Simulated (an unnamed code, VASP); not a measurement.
# Cross-check of AgAu2 (Au-Ag-Au stack, (111) layers) between VASP and the unnamed code, part 2 of 2

Wanted: the spread between two codes on one cell, functional and k mesh. The structure shown is the end of the unnamed-code relaxation below.

VASP 6.6.1 and the unnamed code.

So far: The structure; the unnamed code: relaxation, LDA; VASP: single point, LDA.

**3. VASP: single point, LDA (continued)**

Level of this step: VASP Kohn-Sham DFT of a periodic cell, LDA, VASP PAW LDA potentials, recommended; plane waves and PAW (Au, Ag) (VASP).

Numbers of over 12 decimals in the logs are rounded to 6 here.

From OUTCAR (step 3):

```text
 ion  position               nearest neighbor table
   1  0.000  0.000  0.164-   3 2.89   3 2.89   3 2.89
   2  0.667  0.333  0.309-   3 2.89   3 2.89   3 2.89
   3  0.333  0.667  0.236-   2 2.89   2 2.89   2 2.89   1 2.89   1 2.89   1 2.89

----------------------------------------------------------------------------------------

  volume of cell :     218.2986

  direct lattice vectors                    reciprocal lattice vectors
     2.753556822 -0.000002749  0.000000000     0.363166857  0.209673999  0.000000000
    -1.376776031  2.384651533  0.000000000     0.000000419  0.419348724  0.000000000
     0.000000000  0.000000000 33.245453317     0.000000000  0.000000000  0.030079301

 Following reciprocal coordinates:
            Coordinates               Weight
  0.000000  0.000000  0.000000      1.000000
  0.083333 -0.000000  0.000000      6.000000
  0.166667 -0.000000  0.000000      6.000000
  0.250000  0.000000  0.000000      6.000000
  0.333333  0.000000  0.000000      6.000000
  0.416667 -0.000000  0.000000      6.000000
  0.500000  0.000000  0.000000      3.000000
  0.083333  0.083333  0.000000      6.000000
  0.166667  0.083333  0.000000     12.000000
  0.250000  0.083333  0.000000     12.000000
  0.333333  0.083333  0.000000     12.000000
  0.416667  0.083333  0.000000     12.000000
  0.166667  0.166667  0.000000      6.000000
  0.250000  0.166667  0.000000     12.000000
  0.333333  0.166667  0.000000     12.000000
  0.416667  0.166667  0.000000      6.000000
  0.250000  0.250000  0.000000      6.000000
  0.333333  0.250000  0.000000     12.000000
  0.333333  0.333333  0.000000      2.000000
   k-points           NKPTS =     19   k-points in BZ     NKDIM =     19   number of bands    NBANDS=     24
   number of dos      NEDOS =    301   number of ions     NIONS =      3
   total plane-waves  NPLWV = 100000
[...]
13      -4.9048      2.00000
     14      -4.6380      2.00000
     15      -4.4387      2.00000
     16      -3.3015      2.00000
     17      -2.7816      2.00000
     18      -0.2832      0.00000
     19       3.3898      0.00000
     20       4.6303      0.00000
     21       5.7436      0.00000
     22       5.8025      0.00000
     23       7.1151      0.00000
     24       7.2236      0.00000

 k-point    12 :       0.4167    0.0833    0.0000
  band No.  band energies     occupation
      1      -9.1044      2.00000
      2      -8.9264      2.00000
      3      -8.8097      2.00000
      4      -8.6176      2.00000
      5      -7.5628      2.00000
      6      -7.4216      2.00000
      7      -6.6964      2.00000
      8      -5.9653      2.00000
      9      -5.6479      2.00000
     10      -5.2646      2.00000
     11      -5.0849      2.00000
     12      -4.7786      2.00000
     13      -4.5670      2.00000
     14      -4.1252      2.00000
     15      -3.9779      2.00000
     16      -1.7593      0.00000
     17      -0.9431      0.00000
     18       0.4284      0.00000
     19       2.5544      0.00000
     20       2.9598      0.00000
     21       4.4688      0.00000
     22       6.4155      0.00000
     23       7.0506      0.00000
     24       8.4744      0.00000

 k-point    13 :       0.1667    0.1667    0.0000
  band No.  band energies     occupation
      1      -8.9240      2.00000
      2      -8.4726      2.00000
      3      -7.9955      2.00000
      4      -7.9761      2.00000
      5      -7.6379      2.00000
      6      -7.4369      2.00000
      7      -7.2060      2.00000
      8      -7.1151      2.00000
      9      -6.5711      2.00000
     10      -6.4110      2.00000
     11      -5.8178      2.00000
     12      -5.5446      2.00000
     13      -5.2555      2.00000
     14      -4.7861      2.00000
     15      -4.7030      2.00000
     16      -4.3367      2.00000
     17      -4.1312      2.00000
     18      -1.5225      0.00000
     19       1.8400      0.00000
     20       4.3959      0.00000
     21       5.4647      0.00000
     22       5.5773      0.00000
     23       6.0281      0.00000
     24       6.1137      0.00000

 k-point    14 :       0.2500    0.1667    0.0000
  band No.  band energies     occupation
      1      -8.5303      2.00000
      2      -8.4409      2.00000
      3      -8.2676      2.00000
      4      -7.9437      2.00000
      5      -7.5501      2.00000
      6      -7.2533      2.00000
      7      -6.9229      2.00000
      8      -6.7284      2.00000
      9      -6.5957      2.00000
     10      -6.3519      2.00000
     11      -5.6036      2.00000
     12      -5.4414      2.00000
     13      -5.2571      2.00000
     14      -4.7186      2.00000
     15      -4.5628      2.00000
     16      -3.1535      2.00000
     17      -2.6179      2.00000
     18      -0.3260      0.00000
     19       3.3164      0.00000
     20       5.4970      0.00000
     21       6.0983      0.00000
     22       6.7066      0.00000
     23       6.8592      0.00000
     24       7.2340      0.00000

------------------------ aborting loop because EDIFF is reached ----------------------------------------

 vacuum level on the upper side and lower side of the slab       (xc-potential included)        -0.096        -0.095

  FORCE on cell =-STRESS in cart. coord.  units (eV):
  Direction    XX          YY          ZZ          XY          YZ          ZX
  --------------------------------------------------------------------------------------
  augment   222.42368   222.42365   226.56473    -0.00002    -0.00000     0.00000
  -------------------------------------------------------------------------------------
  Total        0.1404648      0.1404648      0.0140674     -0.0000000     -0.0000000      0.0000000
  in kB        1.0309249      1.0309249      0.1032458     -0.0000000     -0.0000000      0.0000000
  external PRESSURE =       0.7216985 kB  Pullay stress =       0.0000000 kB

 VOLUME and BASIS-vectors are now :
 -----------------------------------------------------------------------------
  energy-cutoff  :      520.00
  volume of cell :      218.30
      direct lattice vectors                 reciprocal lattice vectors
     2.753556822 -0.000002749  0.000000000     0.363166857  0.209673999  0.000000000
    -1.376776031  2.384651533  0.000000000     0.000000419  0.419348724  0.000000000
     0.000000000  0.000000000 33.245453317     0.000000000  0.000000000  0.030079301

 POSITION                                       TOTAL-FORCE (eV/Angst)
 -----------------------------------------------------------------------------------
      0.00000      0.00000      5.44940        -0.000000     -0.000000     -0.010308
      1.37678      0.79488     10.27333         0.000000      0.000000      0.010308
      0.00000      1.58977      7.86137         0.000000      0.000000     -0.000000
 -----------------------------------------------------------------------------------
    total drift:                               -0.000000      0.000000     -0.000125

  FREE ENERGIE OF THE ION-ELECTRON SYSTEM (eV)
  ---------------------------------------------------
  free  energy   TOTEN  =       -11.9929424839 eV

  energy  without entropy=      -11.9907519723  energy(sigma->0) =      -11.99184723

 vacuum level on the upper side and lower side of the slab         3.384         3.384

[... 5 further parts left out ...]
```

The run ends at a pressure of 0.07 GPa, with forces up to 0.010 eV/Å.

**4. Side by side**

Known differences besides the potentials themselves: the two LDA forms differ slightly; the unnamed code cuts the interaction across the vacuum, VASP repeats the sheet with a dipole correction (LDIPOL); the data sets hold 57 valence electrons in the unnamed code (on its PAW soft_1 files) and 33 in VASP; the cutoff is 420 eV in the unnamed code and 520 eV in VASP; VASP's log shows a relativistic correction to its local exchange, the unnamed code's none. Total energies have different zeros and are not compared.

The largest component of a force difference here is 10 meV/Å. Where the cell holds vacuum, a pressure given here is an average over it and none of the material.

**5. Results**

| Property | Result |
| --- | --- |
| r.m.s. force difference (single point, LDA) | 4.8 meV/Å |

What this shows: The r.m.s. force difference is 4.8 meV/Å (single point, LDA), within the 12 meV/Å picked in this series as the mark of a large difference. The data sets hold unlike numbers of valence electrons (57 in the unnamed code and 33 in VASP), so part of the differences may come from the potentials. Such differences can come from data sets, numerical settings and the points named under the comparisons, not from the functional's error against experiment.

What the underlying runs cost (LDA, AgAu2, 3 atoms, k-mesh 12×12×1), on shared hosts:

| program | run | cutoff | hardware | wall time |
| --- | --- | --- | --- | --- |
| VASP | SCF | 520 eV | 1 MPI rank of an x86-64 processor (model not recorded) | not given |
| unnamed code | cell relaxation | 420 eV | 8 threads of Arm Neoverse V2 | 12 s |

[Lines on the potential files, build, host, timing and source positions are cut from VASP's logs without a mark.]

[Logs are printed without paths, hosts, clocks, repeated set-up lines and the standing remarks that a program may print on its own settings, such as how far it seeks lower states.]

[Hosts, paths, dates, database ids (printed as entryN), source tags and the programs' standing remarks are cut or masked in the printed files.]

[VASP runs that did not converge can be left out without a line of their own.]
